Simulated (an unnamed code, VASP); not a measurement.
# W4N in two plane-wave programs, part 2 of 2

One calculation is typed for both programs; each brings its own data sets. How far apart do they land? Of the first pair: The structure shown is the start of the unnamed-code relaxation below; VASP solves that cell, so the two are compared at the walk's first step.

VASP 6.6.1 and the unnamed code.

So far. Step 4 (Comparison): The forces differ by 69 meV/Å r.m.s., which is 4.3 % of the r.m.s. force of 1.609 eV/Å (both taken over all components). Where the cell holds vacuum, a pressure given here is an average over it and none of the material. Step 6 (unnamed code: relaxation, PBE): This is the run of step 2 again, met here at its other cell.

### Step 7. VASP: single point, PBE, relaxed atoms in a fixed cell, pair 2

Level of this step: PBE, no spin polarisation; plane waves and PAW (W, N) (VASP).

The same cell, functional, mesh and smearing now go to VASP, with its own data sets.

INCAR

```
SYSTEM = W4N
PREC = Accurate
ENCUT = 520
EDIFF = 1E-06
NELM = 120
ISMEAR = 1
SIGMA = 0.15
LREAL = .FALSE.
ALGO = Normal
GGA = PE
NBANDS = 20
LASPH = .TRUE.
LORBIT = 11
LWAVE = .FALSE.
LCHARG = .FALSE.
ISIF = 2
LDIPOL = .TRUE.
IDIPOL = 3
DIPOL = 0.5 0.5 0.296
LVHAR = .TRUE.
GGA_COMPAT = .FALSE.
NELMDL = -8
KPAR = 2
```

POSCAR

```
W4N
1.0
    3.1843584701      0.0000000000      0.0000000000
    1.5921792351      2.2516829784      0.0000000000
    0.0000000000      0.0000000000     39.9913536693
W N
4 1
Direct
    0.5000000000      0.0000000000      0.1883897127
    1.0000000000      0.0000000000      0.2446940546
    0.5020599337      0.9958801325      0.3010355535
    0.0115463798      0.9769072404      0.3588885895
    0.3895534910      0.2208930179      0.3850257506
```

KPOINTS

```
Automatic mesh
0
Gamma
12 12 1
0 0 0
```

The projector-augmented-wave data sets are W and N (PBE family, release 64).

Command:

```console
mpirun -np 2 vasp_std
```

Numbers of over 12 decimals in the logs are rounded to 6 here.

Output:

```text
[... set-up lines as in an earlier step ...]
 entering main loop
       N       E                     dE             d eps       ncg     rms          rms(c)
DAV:   1     0.196137340406E+03    0.19614E+03   -0.10017E+04  1720   0.106E+03
DAV:   2    -0.345443407705E+02   -0.23068E+03   -0.22085E+03  2664   0.231E+02
DAV:   3    -0.628451137590E+02   -0.28301E+02   -0.27315E+02  2068   0.914E+01
DAV:   4    -0.642551076187E+02   -0.14100E+01   -0.13856E+01  2740   0.208E+01
[...]
DAV:  42    -0.583298971286E+02   -0.98489E-05   -0.18524E-06  1580   0.711E-03    0.420E-03
DAV:  43    -0.583298996119E+02   -0.24833E-05   -0.59888E-07  1116   0.465E-03    0.392E-03
DAV:  44    -0.583298999426E+02   -0.33073E-06   -0.10387E-06  1200   0.480E-03
   1 F= -.58329900E+02 E0= -.58331193E+02  d E =0.387841E-02
```

Parts of OUTCAR (step 7):

```text
  Total       -1.8638340      1.6733848     -2.3948876      0.0000000     -0.0354370     -0.0000000
  in kB      -10.4141182      9.3499893    -13.3813650      0.0000000     -0.1980031     -0.0000000
  external PRESSURE =      -4.8151646 kB  Pullay stress =       0.0000000 kB

 POSITION                                       TOTAL-FORCE (eV/Angst)
 -----------------------------------------------------------------------------------
      1.59218      0.00000      7.53396        -0.000000     -0.000686      0.880224
      0.00000      0.00000      9.78565        -0.000000     -0.000256     -0.726678
      3.18436      2.24241     12.03882         0.000000      0.003117     -0.048445
      1.59218      2.19969     14.35244         0.000000      0.030549     -0.316609
      1.59218      0.49738     15.39770        -0.000000     -0.032724      0.211509
 -----------------------------------------------------------------------------------
    total drift:                                0.000000      0.000019      0.000330

  FREE ENERGIE OF THE ION-ELECTRON SYSTEM (eV)
  ---------------------------------------------------
  free  energy   TOTEN  =       -58.3298999426 eV

  energy  without entropy=      -58.3337783575  energy(sigma->0) =      -58.33119275

[... 1 part as in an earlier step ...]

[... 2 further parts left out ...]
[key lines of the parts left out:]
E-fermi :  -2.4397
```

The run ends at a pressure of -0.48 GPa, with forces up to 0.88 eV/Å.

### Step 8. Side by side

What differs besides the data sets and the points named for the pairs above, as far as they apply: the data sets hold 61 valence electrons in the unnamed code (on its PAW soft_1 files) and 29 in VASP. Total energies have different zeros and are not compared.

Forces (eV/Å; atoms numbered as in POSCAR):

```csv
atom,"unnamed code x, y, z","VASP x, y, z"
W1,"0.000, 0.000, 0.704","0.000, -0.001, 0.880"
W2,"0.000, 0.000, -0.704","0.000, 0.000, -0.727"
W3,"0.000, 0.000, 0.000","0.000, 0.003, -0.048"
W4,"0.000, 0.000, 0.000","0.000, 0.031, -0.317"
N5,"0.000, 0.000, 0.000","0.000, -0.033, 0.212"
```

The forces differ by 110 meV/Å r.m.s., which is 35.3 % of the r.m.s. force of 0.311 eV/Å (both taken over all components). Where the cell holds vacuum, a pressure given here is an average over it and none of the material.

### Step 9. The unnamed code: relaxation, PBE

The two programs are compared at the cell with which this relaxation starts, whose forces are those of its first step. This pair takes another composition, W8N, with 9 atoms.

The structure compared here is the start of the unnamed-code relaxation; VASP solves that cell, so the two are compared at the walk's first step.

input.yaml

```yaml
crystal:
  lattice:
    - [6.3687169402, 0.0, 0.0]
    - [1.5921792351, 2.2516829784, 0.0]
    - [0.0, 0.0, 23.1635960934]
  atoms:
    - { symbol: W, position: [0.75, 0.0, 0.32525] }
    - { symbol: W, position: [0.25, 0.0, 0.32525] }
    - { symbol: W, position: [0.0, 0.0, 0.422458] }
    - { symbol: W, position: [0.5, 0.0, 0.422458] }
    - { symbol: W, position: [0.75, 0.0, 0.519666] }
    - { symbol: W, position: [0.25, 0.0, 0.519666] }
    - { symbol: W, position: [0.0, 0.0, 0.616874] }
    - { symbol: W, position: [0.5, 0.0, 0.616874] }
    - { symbol: "N", position: [0.1875, 0.25, 0.67475] }
  periodic: [true, true, false]
kpoints:
  mp_grid: { grid: [6, 12, 1] }
hamiltonian:
  xc: pbe
  pseudopotentials: { kind: paw, paw: { folder: soft_1 } }
scf:
  occupations: { method: methfessel_paxton, width: 0.15 }
output:
  forces: true
  eigenvalues: true
relax:
  adjacent_minimum: "off"
  f_tol: 0.003
  max_steps: 120
  constraints: [{ sites: [0, 1, 2, 3] }]
```

Command:

```console
dft run input.yaml --threads 8 --pin off --max-ram 20480MiB --backend cpu --events-out ev --progress --plain --runs-dir out
```

Output:

```text
[...]
Crystal: 9 atoms, lattice volume = 573.489 Å³
Basis set: ecut = 420 eV, 11285 PW (Γ), exchange–correlation on 90×40×540 points (8 copies of the dense FFT grid, shifted against one another)
Bands: 71, of which v1, the nominal top of the filled ones, is band 59 counted from 1 (58 counted from 0)
Symmetry: 1 space group operations
[...]
k-points: 38 of 72 (time reversal used)
[...]
atoms:
    - { symbol: W, position: [0.750000, 0.0, 0.188390] }
    - { symbol: W, position: [0.250000, 0.0, 0.188390] }
    - { symbol: W, position: [0.0, 0.0, 0.244694] }
    - { symbol: W, position: [0.500000, 0.0, 0.244694] }
    - { symbol: W, position: [0.751960, -0.00425578, 0.300592] }
    - { symbol: W, position: [0.249693, -0.00062769, 0.301210] }
    - { symbol: W, position: [-0.00343909, 0.037053, 0.358118] }
    - { symbol: W, position: [0.500311, -0.026964, 0.356401] }
    - { symbol: N, position: [0.198957, 0.246870, 0.384322] }
[key lines of the parts left out:]
SCF converged after 5 iterations
Free energy (F): -83467.107334 eV
Fermi energy:    -5.213689 eV
```

Elapsed: 5 min, on 8 threads of Arm Neoverse N1, shared host; peak memory 2.5 GiB.

### Step 10. VASP: single point, PBE, start cell, pair 3

The same cell, functional, mesh and smearing now go to VASP, with its own data sets.

INCAR, as its differences from that of step 7:

```diff
@@ -1,2 +1,2 @@
-SYSTEM = W4N
+SYSTEM = W8N
 PREC = Accurate
@@ -10,3 +10,3 @@
 GGA = PE
-NBANDS = 20
+NBANDS = 35
 LASPH = .TRUE.
@@ -18,3 +18,3 @@
 IDIPOL = 3
-DIPOL = 0.5 0.5 0.296
+DIPOL = 0.5 0.5 0.494
 LVHAR = .TRUE.
```

POSCAR

```
W8N
1.0
    6.3687169402      0.0000000000      0.0000000000
    1.5921792351      2.2516829784      0.0000000000
    0.0000000000      0.0000000000     23.1635960934
W N
8 1
Direct
    0.7500000463      0.0000000000      0.3252500160
    0.2499999631      0.0000000000      0.3252500160
    0.0000000000      0.0000000000      0.4224579793
    0.4999999262      0.0000000000      0.4224579793
    0.7500000463      0.0000000000      0.5196659859
    0.2499999631      0.0000000000      0.5196659859
    0.0000000000      0.0000000000      0.6168739924
    0.4999999262      0.0000000000      0.6168739924
    0.1874999347      0.2500001134      0.6747499800
```

KPOINTS

```
Automatic mesh
0
Gamma
6 12 1
0 0 0
```

Command:

```console
mpirun -np 2 vasp_std
```

Output:

```text
[banner, memory and clock lines left out]
running    2 mpi-ranks, on    1 nodes
[...]
LDA part: xc-table for (Slater+PW92), standard interpolation
|                                                                             |
|           W    W    AA    RRRRR   N    N  II  N    N   GGGG   !!!           |
|           W    W   A  A   R    R  NN   N  II  NN   N  G    G  !!!           |
|           W    W  A    A  R    R  N N  N  II  N N  N  G       !!!           |
|           W WW W  AAAAAA  RRRRR   N  N N  II  N  N N  G  GGG   !            |
|           WW  WW  A    A  R   R   N   NN  II  N   NN  G    G                |
|           W    W  A    A  R    R  N    N  II  N    N   GGGG   !!!           |
|                                                                             |
|     Your reciprocal lattice and k-lattice belong to different lattice       |
|     classes:                                                                |
|                                                                             |
|        The reciprocal lattice is simple monoclinic,                         |
|        whereas your k-lattice is base centered orthorhombic.                |
|                                                                             |
|     Results are often still useful ...                                      |
|                                                                             |

 POSCAR, INCAR and KPOINTS ok, starting setup
[...]
entering main loop
       N       E                     dE             d eps       ncg     rms          rms(c)
DAV:   1     0.287309059777E+03    0.28731E+03   -0.20318E+04  2660   0.121E+03
DAV:   2    -0.775984300185E+02   -0.36491E+03   -0.35133E+03  3862   0.279E+02
DAV:   3    -0.113853163928E+03   -0.36255E+02   -0.35260E+02  3271   0.833E+01
DAV:   4    -0.116195582108E+03   -0.23424E+01   -0.23150E+01  4376   0.192E+01
[...]
DAV:  39    -0.107519856960E+03   -0.24940E-05   -0.19725E-07  1746   0.167E-03    0.136E-03
DAV:  40    -0.107519859567E+03   -0.26071E-05   -0.29675E-07  1783   0.232E-03    0.171E-03
DAV:  41    -0.107519860126E+03   -0.55856E-06   -0.13570E-07  1695   0.180E-03
   1 F= -.10751986E+03 E0= -.10752057E+03  d E =0.212786E-02
```

From OUTCAR (step 10):

```text
  Total      -14.8814156     -8.7192237    -11.7518978      0.8841270     -0.2708116      0.4277694
  in kB      -71.7777191    -42.0555412    -56.6830765      4.2644209     -1.3062088      2.0632657
  external PRESSURE =     -56.8387789 kB  Pullay stress =       0.0000000 kB

 POSITION                                       TOTAL-FORCE (eV/Angst)
 -----------------------------------------------------------------------------------
      4.77654      0.00000      7.53396         0.006227     -0.031312      0.899285
      1.59218      0.00000      7.53396        -0.020817      0.004726      0.800964
      0.00000      0.00000      9.78565        -0.071037     -0.056241     -0.677997
      3.18436      0.00000      9.78565         0.066620      0.128133     -0.667715
      4.77654      0.00000     12.03733        -0.038148     -0.091166     -0.036393
      1.59218      0.00000     12.03733         0.100113      0.061031      0.540752
      0.00000      0.00000     14.28902         0.907721      0.193323      2.231919
      3.18436      0.00000     14.28902        -1.285645     -0.063517      0.718655
      1.59218      0.56292     15.62964         0.334966     -0.144978     -3.809471
 -----------------------------------------------------------------------------------
    total drift:                               -0.000008     -0.000179     -0.000467

  FREE ENERGIE OF THE ION-ELECTRON SYSTEM (eV)
  ---------------------------------------------------
  free  energy   TOTEN  =      -107.5198601259 eV

  energy  without entropy=     -107.5219879888  energy(sigma->0) =     -107.52056941

[... 3 further parts left out ...]
[key lines of the parts left out:]
E-fermi :  -0.1750
```

The run ends at a pressure of -5.68 GPa, with forces up to 3.8 eV/Å.

### Step 11. Comparison

What differs besides the data sets and the points named for the pairs above, as far as they apply: the data sets hold 117 valence electrons in the unnamed code (on its PAW soft_1 files) and 53 in VASP. Total energies have different zeros and are not compared.

Forces (eV/Å; atoms numbered as in POSCAR):

| atom | unnamed code x, y, z | VASP x, y, z |
| --- | --- | --- |
| W1 | 0.007, -0.031, 0.727 | 0.006, -0.031, 0.899 |
| W2 | -0.021, 0.005, 0.631 | -0.021, 0.005, 0.801 |
| W3 | -0.070, -0.057, -0.656 | -0.071, -0.056, -0.678 |
| W4 | 0.065, 0.129, -0.643 | 0.067, 0.128, -0.668 |
| W5 | -0.036, -0.090, -0.050 | -0.038, -0.091, -0.036 |
| W6 | 0.100, 0.060, 0.521 | 0.100, 0.061, 0.541 |
| W7 | 0.920, 0.167, 2.420 | 0.908, 0.193, 2.232 |
| W8 | -1.298, -0.047, 0.891 | -1.286, -0.064, 0.719 |
| N9 | 0.333, -0.136, -3.840 | 0.335, -0.145, -3.809 |

The forces differ by 69 meV/Å r.m.s., which is 7.1 % of the r.m.s. force of 0.969 eV/Å (both taken over all components). Where the cell holds vacuum, a pressure given here is an average over it and none of the material.

### Step 12. Summary of results

```json
{
 "r.m.s. force difference (single point, PBE, start cell, pair 1)": "4.3 % of the r.m.s. force",
 "r.m.s. force difference (single point, PBE, relaxed atoms in a fixed cell, pair 2)": "35 % of the r.m.s. force",
 "r.m.s. force difference (single point, PBE, start cell, pair 3)": "7.1 % of the r.m.s. force"
}
```

What this shows: The r.m.s. force difference is 35 % of the r.m.s. force (single point, PBE, relaxed atoms in a fixed cell, pair 2), beyond the 3 % picked in this series as the mark of a large difference. The data sets hold unlike numbers of valence electrons (61 in the unnamed code and 29 in VASP and 117 in the unnamed code and 53 in VASP), so part of the differences may come from the potentials. Single point, PBE, start cell, pair 1, VASP with the data sets W_sv and N: r.m.s. force difference goes from 69 to 28 meV/Å. What causes the difference of the single point, PBE, relaxed atoms in a fixed cell, pair 2 pair stays open here. What causes the difference of the single point, PBE, start cell, pair 3 pair stays open here. 1 further pair of this series is not shown here. How closely two codes agree says nothing of how well the functional describes the real material.

[Lines on the potential files, build, host, timing and source positions are cut from VASP's logs without a mark.]

[Logs are printed without paths, hosts, clocks, repeated set-up lines and the standing remarks that a program may print on its own settings, such as how far it seeks lower states.]

[Hosts, paths, dates, database ids (printed as entryN), source tags and the programs' standing remarks are cut or masked in the printed files.]

[VASP runs that did not converge can be left out without a line of their own.]
